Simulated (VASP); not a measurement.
Computed with PBEsol GGA, VASP's PBE PAW potentials (set 64) (plane waves; VASP).

Input for VASP

**POSCAR**
```
PtTe2
1
    2.0234584322    -3.5047324297    -0.0000000000
    2.0234584322     3.5047324297     0.0000000000
   -0.0000000000    -0.0000000000     5.1151905067
Te Pt
2 1
Direct
  0.3333330000   0.6666670000   0.2628340777
  0.6666670000   0.3333330000   0.7371659223
 -0.0123550845  -0.0123550845   0.0000000000
```

### KPOINTS
```
K-points
0
G
8 8 6
0 0 0
```

**INCAR**
```
! general
SYSTEM =PtTe2
PREC   =Accurate
ENCUT  =480
LREAL  =.False.
LASPH  =.True.

! electronic loop
EDIFF  =1E-7
NELM   =100
ALGO   =Normal
LMAXMIX=6

! smearing
ISMEAR =1
SIGMA  =0.1

! functional
GGA    =PS

! ions
ISIF   =2

! output
LWAVE  =.False.
LCHARG =.False.
```

POTCAR, in this order: Te Pt (PBE.64 set). Program: vasp_std.

Unless said otherwise, spin-orbit coupling is left out, though it shifts the bands of the heavy elements here.

Question: Predict the energy per atom (σ→0), largest force, band gap (on the k-mesh).

Answer: 
| Property | Value |
|---|---|
| energy per atom (σ→0) | -5085 meV/atom |
| band gap (on the k-mesh) | none (metal, semimetal or under 0.01 eV) |
| largest force | 0.592 eV/Å |

OSZICAR:
```
...
DAV:   9    -0.152556941408E+02    0.23714E-02   -0.97423E-03  4015   0.896E-01    0.515E-01
DAV:  10    -0.152556773091E+02    0.16832E-04   -0.13124E-03  3868   0.266E-01    0.892E-02
DAV:  11    -0.152556342990E+02    0.43010E-04   -0.25800E-04  3812   0.142E-01    0.344E-02
DAV:  12    -0.152556350124E+02   -0.71340E-06   -0.15060E-05  3917   0.295E-02    0.327E-02
DAV:  13    -0.152556342888E+02    0.72354E-06   -0.18213E-06  3793   0.913E-03    0.700E-03
DAV:  14    -0.152556335970E+02    0.69179E-06   -0.26635E-06  3686   0.150E-02    0.196E-03
DAV:  15    -0.152556336405E+02   -0.43501E-07   -0.12673E-07  1885   0.266E-03
   1 F= -.15255634E+02 E0= -.15255871E+02  d E =0.710766E-03
```

The compound is PtTe2 in the 1T layered structure. This cell was strained or had an atom moved on purpose.
